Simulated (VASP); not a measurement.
# SbAs (zincblende type) (F-43m) in VASP: further runs, part 3 of 3

VASP 6.6.1. Earlier steps stand in the parts before.

## (5) Electric field gradients, r2SCAN (36.53 Å³/atom)

This run uses another cell than the first one, of 36.53 Å³/atom.

POSCAR reads:

```
SbAs
1.0
    0.0000000000      3.3180717754      3.3180717754
    3.3180717754      0.0000000000      3.3180717754
    3.3180717754      3.3180717754      0.0000000000
As Sb
1 1
Direct
    0.0000000000      0.0000000000      0.0000000000
    0.2500000000      0.2500000000      0.2500000000
```

INCAR.step1 reads:

```
PREC = Accurate
ENCUT = 440
ISMEAR = -1
SIGMA = 0.05
LREAL = False
LASPH = True
NELM = 120
NBANDS = 12
GGA = PE
ALGO = Normal
EDIFF = 1E-5
LWAVE = True
LCHARG = False
GGA_COMPAT = False
```

INCAR.step2 reads:

```
PREC = Accurate
ENCUT = 440
EDIFF = 1E-8
ISMEAR = -1
SIGMA = 0.05
LREAL = False
LASPH = True
NELM = 120
ALGO = Normal
ISIF = 2
LWAVE = False
LCHARG = False
METAGGA = R2SCAN
LMIXTAU = True
LEFG = True
NBANDS = 12
ISTART = 1
GGA_COMPAT = False
```

KPOINTS reads:

```
Automatic mesh
0
Gamma
  9 9 9
```

Potentials or basis: VASP PAW PBE potentials, release 64 (As, Sb).

Launch:

```
cat potpaw_PBE.64/As/POTCAR potpaw_PBE.64/Sb/POTCAR > POTCAR
cp INCAR.step1 INCAR
mpirun -np 1 vasp_std > vasp.out
cp INCAR.step2 INCAR
mpirun -np 1 vasp_std > vasp.out
```

OUTCAR:

```text
PREC = Accurate
   ENCUT = 440
   EDIFF = 1E-8
   ISMEAR = -1
   LREAL = False
   LASPH = True
   NELM = 120
   ISIF = 2
   METAGGA = R2SCAN
   ISTART = 1

 ion  position               nearest neighbor table
   1  0.000  0.000  0.000-   2 2.87   2 2.87   2 2.87   2 2.87
   2  0.250  0.250  0.250-   1 2.87   1 2.87   1 2.87   1 2.87

  LATTYP: Found a face centered cubic cell.
 ALAT       =     6.6361435508

  Lattice vectors:

 A1 = (   0.0000000000,   3.3180717754,   3.3180717754)
 A2 = (   3.3180717754,   0.0000000000,   3.3180717754)
 A3 = (   3.3180717754,   3.3180717754,   0.0000000000)

Analysis of symmetry for initial positions (statically):
=====================================================================
 Subroutine PRICEL returns:
 Original cell was already a primitive cell.

 Routine SETGRP: Setting up the symmetry group for a
 face centered cubic supercell.

 Subroutine GETGRP returns: Found 24 space group operations
 (whereof 24 operations were pure point group operations)
 out of a pool of 48 trial point group operations.

The static configuration has the point symmetry T_d .

Analysis of symmetry for dynamics (positions and initial velocities):
=====================================================================
 Subroutine PRICEL returns:
 Original cell was already a primitive cell.

 Routine SETGRP: Setting up the symmetry group for a
 face centered cubic supercell.

 Subroutine GETGRP returns: Found 24 space group operations
 (whereof 24 operations were pure point group operations)
 out of a pool of 48 trial point group operations.

The dynamic configuration has the point symmetry T_d .

 Subroutine INISYM returns: Found 24 space group operations
 (whereof 24 operations are pure point group operations),
 and found     1 'primitive' translations

----------------------------------------------------------------------------------------

                                     Primitive cell

  volume of cell :      73.0613

  direct lattice vectors                    reciprocal lattice vectors
     0.000000000  3.318071775  3.318071775    -0.150689929  0.150689929  0.150689929
     3.318071775  0.000000000  3.318071775     0.150689929 -0.150689929  0.150689929
     3.318071775  3.318071775  0.000000000     0.150689929  0.150689929 -0.150689929

  length of vectors
     4.692462106  4.692462106  4.692462106     0.261002613  0.261002613  0.261002613

  position of ions in fractional coordinates (direct lattice)
     0.000000000  0.000000000  0.000000000
     0.250000000  0.250000000  0.250000000

  ion indices of the primitive-cell ions
   primitive index   ion index
                 1           1
                 2           2

----------------------------------------------------------------------------------------

 KPOINTS: Automatic mesh

Automatic generation of k-mesh.
 Grid dimensions read from file:
 generate k-points for:    9    9    9

[... 79 lines left out ...]
   EFERMI_NEDOS =   21; number of points for ismear=-14 and -15
   IALGO  =     38    algorithm
   IMIX   =      4    mixing-type and parameters
     AMIX     =   0.40;   BMIX     =  1.00
     AMIX_MAG =   1.60;   BMIX_MAG =  1.00
  volume/ion in A,a.u.               =      36.53       246.52
  Fermi-wavevector in a.u.,A,eV,Ry     =   0.843683  1.594329  9.684630  0.711800
  Thomas-Fermi vector in A             =   1.958590
   LORBIT       =      0    0 simple, 1 ext, 2 COOP (PROOUT), +10 PAW based schemes
   METAGGA = R2SCAN    functional components
   LHFCALC =     F    Hartree Fock is set to
   AEXX    =    0.0000 exact exchange contribution
   IVDW    =     0    specifies the selected vdW correction
   LEPSILON=     F    determine dielectric tensor
   LRPA    =     F    only Hartree local field effects (RPA)
 non-spin polarized calculation
  energy-cutoff  :      440.00
  volume of cell :       73.06
 maximum number of plane-waves:      1550
   NGX = 17   NGY = 17   NGZ = 17

 number of electron      10.0000002 magnetization

 Free energy of the ion-electron system (eV)
  ---------------------------------------------------
  ext. energy  EPLUGINS =         0.00000000
  ---------------------------------------------------
  free energy    TOTEN  =       -39.61941539 eV

  energy without entropy =      -39.60632605  energy(sigma->0) =      -39.61287072

 E-fermi :   3.1285     XC(G=0):  -8.4761

 val. band max:        3.1065693293   @ k =  -0.3333   0.4444   0.1111
 cond. band min:       3.1401372096   @ k =  -0.4444   0.4444   0.0000
 fundamental gap:      0.0335678803
 Fermi energy:         3.1285009096

 k-point     1 :       0.0000    0.0000    0.0000
  band No.  band energies     occupation
      1      -9.7831      2.00000
      2      -2.8242      2.00000
      3       1.1299      2.00000
      4       1.1299      2.00000
      5       1.1299      2.00000
      6       3.8204      0.00000
      7       3.8204      0.00000
      8       3.8204      0.00000
      9       7.8936      0.00000
     10      10.5833      0.00000
     11      10.5833      0.00000
     12      12.0028      0.00000
[... 331 lines left out ...]
 k-point    24 :       0.4444    0.4444    0.0000
  band No.  band energies     occupation
      1      -8.1290      2.00000
      2      -6.3811      2.00000
      3      -0.5874      2.00000
      4      -0.5874      2.00000
      5       2.5855      1.99996
      6       2.7976      1.99733
      7       7.5483      0.00000
      8       7.5483      0.00000
      9       9.2525      0.00000
     10      10.8158      0.00000
     11      12.8979      0.00000
     12      12.8979      0.00000

 [... further k-points ...]

------------------------ aborting loop because EDIFF is reached ----------------------------------------

  FORCE on cell =-STRESS in cart. coord.  units (eV):
  Direction    XX          YY          ZZ          XY          YZ          ZX
  --------------------------------------------------------------------------------------
  -------------------------------------------------------------------------------------
  Total       -1.0481014     -1.0481014     -1.0481014      0.0000000     -0.0000000     -0.0000000
  in kB      -22.9840498    -22.9840498    -22.9840498      0.0000000     -0.0000000     -0.0000000
  external PRESSURE =     -22.9840498 kB  Pullay stress =       0.0000000 kB

 VOLUME and BASIS-vectors are now :
 -----------------------------------------------------------------------------
  energy-cutoff  :      440.00
  volume of cell :       73.06
      direct lattice vectors                 reciprocal lattice vectors
     0.000000000  3.318071775  3.318071775    -0.150689929  0.150689929  0.150689929
     3.318071775  0.000000000  3.318071775     0.150689929 -0.150689929  0.150689929
     3.318071775  3.318071775  0.000000000     0.150689929  0.150689929 -0.150689929

 POSITION                                       TOTAL-FORCE (eV/Angst)
 -----------------------------------------------------------------------------------
      0.00000      0.00000      0.00000        -0.000000     -0.000000     -0.000000
      1.65904      1.65904      1.65904         0.000000      0.000000      0.000000
 -----------------------------------------------------------------------------------
    total drift:                                0.000000      0.000000      0.000000

  FREE ENERGIE OF THE ION-ELECTRON SYSTEM (eV)
  ---------------------------------------------------
  free  energy   TOTEN  =       -39.6194153913 eV

  energy  without entropy=      -39.6063260544  energy(sigma->0) =      -39.61287072

 Electric field gradients (V/A^2)
---------------------------------------------------------------------
 ion       V_xx      V_yy      V_zz      V_xy      V_xz      V_yz
---------------------------------------------------------------------
   1      -0.000    -0.000    -0.000    -0.000    -0.000    -0.000
   2       0.000     0.000     0.000     0.000     0.000     0.000
---------------------------------------------------------------------

 Electric field gradients after diagonalization (V/A^2)
 (convention: |V_zz| > |V_xx| > |V_yy|)
----------------------------------------------------------------------
 ion       V_xx      V_yy      V_zz     asymmetry (V_yy - V_xx)/ V_zz
----------------------------------------------------------------------
   1       0.000     0.000    -0.001       0.000
   2      -0.000    -0.000     0.000       0.000
----------------------------------------------------------------------

           NMR quadrupolar parameters

 Cq : quadrupolar parameter    Cq=e*Q*V_zz/h
 eta: asymmetry parameters     (V_yy - V_xx)/ V_zz
 Q  : nuclear electric quadrupole moment in mb (millibarn)
----------------------------------------------------------------------
 ion       Cq(MHz)       eta       Q (mb)
----------------------------------------------------------------------
   1      -0.000       0.000       1.000
   2       0.000       0.000       1.000
----------------------------------------------------------------------
```

OUTCAR.step1:

```text
PREC = Accurate
   ENCUT = 440
   ISMEAR = -1
   LREAL = False
   LASPH = True
[... 580 lines left out ...]
      0.00000      0.00000      0.00000        -0.000000     -0.000000      0.000000
      1.65904      1.65904      1.65904         0.000000      0.000000     -0.000000
 -----------------------------------------------------------------------------------
    total drift:                               -0.000000     -0.000000      0.000000

  FREE ENERGIE OF THE ION-ELECTRON SYSTEM (eV)
  ---------------------------------------------------
  free  energy   TOTEN  =        -8.2109390279 eV

  energy  without entropy=       -8.1976242093  energy(sigma->0) =       -8.20428162
```

OSZICAR.step1:

```text
N       E                     dE             d eps       ncg     rms          rms(c)
DAV:   1     0.229902579901E+02    0.22990E+02   -0.32682E+03   840   0.570E+02
DAV:   2    -0.668180194648E+01   -0.29672E+02   -0.28710E+02  1140   0.944E+01
DAV:   3    -0.828403356184E+01   -0.16022E+01   -0.15792E+01  1076   0.213E+01
DAV:   4    -0.829946991410E+01   -0.15436E-01   -0.15434E-01   920   0.262E+00
DAV:   5    -0.829968217692E+01   -0.21226E-03   -0.21226E-03  1040   0.327E-01    0.275E+00
DAV:   6    -0.821591775754E+01    0.83764E-01   -0.51982E-01   864   0.195E+00    0.176E+00
DAV:   7    -0.821291184680E+01    0.30059E-02   -0.25983E-02   936   0.887E-01    0.828E-01
DAV:   8    -0.821083982920E+01    0.20720E-02   -0.60979E-03   896   0.404E-01    0.896E-02
DAV:   9    -0.821084045373E+01   -0.62453E-06   -0.11774E-03   952   0.136E-01    0.445E-02
DAV:  10    -0.821093216832E+01   -0.91715E-04   -0.14388E-04   888   0.639E-02    0.846E-03
DAV:  11    -0.821093902794E+01   -0.68596E-05   -0.14313E-05   932   0.168E-02
   1 F= -.82109390E+01 E0= -.82042816E+01  d E =-.133148E-01
```

Run time: 2.2 min. Hardware: 1 thread of Intel Xeon 8259CL, shared host; peak memory 0.19 GiB.

Results:

```
Free energy                             : -39.6194 eV
Pressure                                : -2.3 GPa
Band gap on the k mesh                  : zero (bands 5 and 6 overlap by 0.80 eV)
Largest electric field gradient by atom : under 0.05 V/Å² on every atom
```

Levels at points of the mesh, in eV from the Fermi level:
```csv
k point,band 3,band 4,band 5,band 6,band 7,band 8
"(0.00, 0.00, 0.00)",-2.00,-2.00,-2.00,0.69,0.69,0.69
```

Caveat: the PAW data sets were made with another functional, which shifts forces and pressure a little; spin-orbit coupling is left out, which moves the levels of the heavy elements.

## (6) Electric field gradients, PBE, non-collinear spin, zero start, spin-orbit coupling

INCAR reads:

```
SYSTEM = SbAs
PREC     = Accurate       ! precision mode
ENCUT    = 400            ! plane-wave cutoff, eV
EDIFF    = 1E-8           ! SCF threshold, eV
ISMEAR   = -1             ! smearing method
SIGMA    = 0.05           ! smearing width, eV
LREAL    = .False.        ! projectors in reciprocal space
LASPH    = .True.         ! aspherical terms in the spheres
NELM     = 200            ! most SCF steps
ALGO     = Normal         ! electronic algorithm
ISIF     = 2              ! what is computed and relaxed
LWAVE    = .False.        ! write WAVECAR
LCHARG   = .False.        ! write CHGCAR
MAGMOM   = 0 0 0 0 0 0    ! initial moments
LORBIT   = 11             ! projections on sites
LSORBIT  = .True.         ! spin-orbit coupling
GGA_COMPAT= .False.      
LORBMOM  = .True.       
GGA      = PE             ! functional
LEFG     = .True.       
NBANDS   = 22             ! bands
```

KPOINTS reads:

```
Automatic mesh
0
Gamma
  9 9 9
  0 0 0
```

POSCAR reads:

```
SbAs
1.0
    0.0000000000      3.2749750562      3.2749750562
    3.2749750562      0.0000000000      3.2749750562
    3.2749750562      3.2749750562      0.0000000000
As Sb
1 1
Direct
    0.0000000000      0.0000000000      0.0000000000
    0.2500000000      0.2500000000      0.2500000000
```

Potentials or basis: VASP PAW PBE potentials, release 64 (As, Sb).

Launch:

```
cat potpaw_PBE.64/As/POTCAR potpaw_PBE.64/Sb/POTCAR > POTCAR
mpirun -np 1 vasp_ncl > vasp.out
```

OUTCAR:

```text
SYSTEM = SbAs
   PREC = Accurate
   ENCUT = 400
   EDIFF = 1E-8
   ISMEAR = -1
   LREAL = .False.
   LASPH = .True.
   NELM = 200
   ISIF = 2
   LORBIT = 11
   LSORBIT = .True.
   GGA = PE

 ion  position               nearest neighbor table
   1  0.000  0.000  0.000-   2 2.84   2 2.84   2 2.84   2 2.84
   2  0.250  0.250  0.250-   1 2.84   1 2.84   1 2.84   1 2.84

  LATTYP: Found a face centered cubic cell.
 ALAT       =     6.5499501124

  Lattice vectors:

 A1 = (   0.0000000000,   3.2749750562,   3.2749750562)
 A2 = (   3.2749750562,   0.0000000000,   3.2749750562)
 A3 = (   3.2749750562,   3.2749750562,   0.0000000000)

[... 922 lines left out ...]
    -0.0000773    -0.0000193     0.0000000    -0.0000193     0.0000000
 l=   3
     0.0000000     0.0000000     0.0000000     0.0000000     0.0000000     0.0000000     0.0000000
     0.0000000     0.0000000     0.0000000     0.0000000     0.0000000     0.0000000     0.0000000
     0.0000000     0.0000000     0.0000000     0.0000000     0.0000000     0.0000000     0.0000000
     0.0000000     0.0000000     0.0000000     0.0000000     0.0000000     0.0000000     0.0000000
     0.0000000     0.0000000     0.0000000     0.0000000     0.0000000     0.0000000     0.0000000
     0.0000000     0.0000000     0.0000000     0.0000000     0.0000000     0.0000000     0.0000000
     0.0000000     0.0000000     0.0000000     0.0000000     0.0000000     0.0000000     0.0000000

 total charge

# of ion       s       p       d       tot
------------------------------------------
    1        1.328   1.323   0.024   2.676
    2        1.250   1.072   0.030   2.352
--------------------------------------------------
tot          2.578   2.395   0.055   5.028

 magnetization (x)

# of ion       s       p       d       tot
------------------------------------------
    1        0.000   0.000   0.000   0.000
    2       -0.000   0.000   0.000  -0.000
--------------------------------------------------
tot         -0.000   0.000   0.000   0.000

 magnetization (y)

# of ion       s       p       d       tot
------------------------------------------
    1        0.000   0.000   0.000   0.000
    2        0.000   0.000   0.000   0.000
--------------------------------------------------
tot          0.000   0.000   0.000   0.000

 magnetization (z)

# of ion       s       p       d       tot
------------------------------------------
    1        0.000   0.000  -0.000   0.000
    2        0.000   0.000   0.000   0.000
--------------------------------------------------
tot          0.000   0.000   0.000   0.000
```

OSZICAR:

```text
N       E                     dE             d eps       ncg     rms          rms(c)
DAV:   1     0.297567848041E+02    0.29757E+02   -0.29232E+03  2420   0.582E+02
DAV:   2    -0.578739002868E+01   -0.35544E+02   -0.34037E+02  3166   0.108E+02
DAV:   3    -0.836387130687E+01   -0.25765E+01   -0.25466E+01  3146   0.295E+01
DAV:   4    -0.839529088310E+01   -0.31420E-01   -0.31408E-01  2678   0.390E+00
DAV:   5    -0.839574824671E+01   -0.45736E-03   -0.45736E-03  2996   0.515E-01    0.311E+00
DAV:   6    -0.831466142262E+01    0.81087E-01   -0.20296E-01  2564   0.198E+00    0.197E+00
DAV:   7    -0.831104857461E+01    0.36128E-02   -0.29463E-02  2756   0.976E-01    0.925E-01
DAV:   8    -0.830892961561E+01    0.21190E-02   -0.35024E-03  2618   0.358E-01    0.425E-01
DAV:   9    -0.830888996304E+01    0.39653E-04   -0.44197E-04  2854   0.133E-01    0.682E-02
DAV:  10    -0.830893941765E+01   -0.49455E-04   -0.17550E-04  2580   0.701E-02    0.330E-02
DAV:  11    -0.830898594964E+01   -0.46532E-04   -0.70305E-05  2568   0.472E-02    0.514E-03
DAV:  12    -0.830898739919E+01   -0.14496E-05   -0.24459E-06  2860   0.996E-03    0.628E-03
DAV:  13    -0.830898784371E+01   -0.44452E-06   -0.18571E-06  2558   0.728E-03    0.181E-03
DAV:  14    -0.830898782516E+01    0.18544E-07   -0.68246E-08  3044   0.142E-03    0.120E-03
DAV:  15    -0.830898784470E+01   -0.19542E-07   -0.23747E-09  1624   0.305E-04    0.998E-04
DAV:  16    -0.830898796239E+01   -0.11768E-06   -0.10369E-08  2296   0.636E-04    0.502E-05
DAV:  17    -0.830898796695E+01   -0.45629E-08   -0.73900E-10  1516   0.165E-04
   1 F= -.83089880E+01 E0= -.83023482E+01  d E =-.132795E-01  mag=     0.0000    -0.0000     0.0000
```

Run time: 5.3 min. Hardware: 1 thread of Intel Xeon 8259CL, shared host; peak memory 0.33 GiB.

Results:

- Free energy: -8.3090 eV
- Pressure: 0.1 GPa
- Net moment: 0.00 μB per cell
- Largest electric field gradient by atom: under 0.05 V/Å² on every atom
- Valence electrons inside the program's atomic spheres: As 2.68; Sb 2.35

Moments on the atoms (μB; x, y, z):
```
As  0.00 0.00 0.00
Sb  0.00 0.00 0.00
```

## (7) The runs side by side

| level | potentials or basis | spin | cell | cutoff (eV) | gap on the mesh (eV) | pressure (GPa) |
| --- | --- | --- | --- | --- | --- | --- |
| LDA | VASP PAW LDA potentials, release 64 (As, Sb) | off | a = 4.632 Å, angles 60.0°, 2 atoms | 400 | none | -2.8 |
| PBEsol | VASP PAW PBE potentials, release 64 (As, Sb) | off | a = 4.632 Å, angles 60.0°, 2 atoms | 400 | none | -1.8 |
| r2SCAN | VASP PAW PBE potentials, release 64 (As, Sb) | off | a = 4.632 Å, angles 60.0°, 2 atoms | 440 | none | -0.9 |
| r2SCAN | VASP PAW PBE potentials, release 64 (As, Sb) | off | a = 4.692 Å, angles 60.0°, 2 atoms | 440 | none | -2.3 |
| PBE | VASP PAW PBE potentials, release 64 (As, Sb) | non-collinear, zero start, SOC | a = 4.632 Å, angles 60.0°, 2 atoms | 400 | - | 0.1 |

Alike in all rows: task electric field gradients; k mesh 9 × 9 × 9; smearing fermi-dirac 0.05 eV.

Caveats: spin-orbit coupling is left out, which moves the levels of the heavy elements (at least some runs); the PAW data sets were made with another functional, which shifts forces and pressure a little (at least some runs).

Absolute energies hang on the potentials; compare differences alone.

The gap in the log of VASP goes by the Fermi energy; the results here count the filled bands.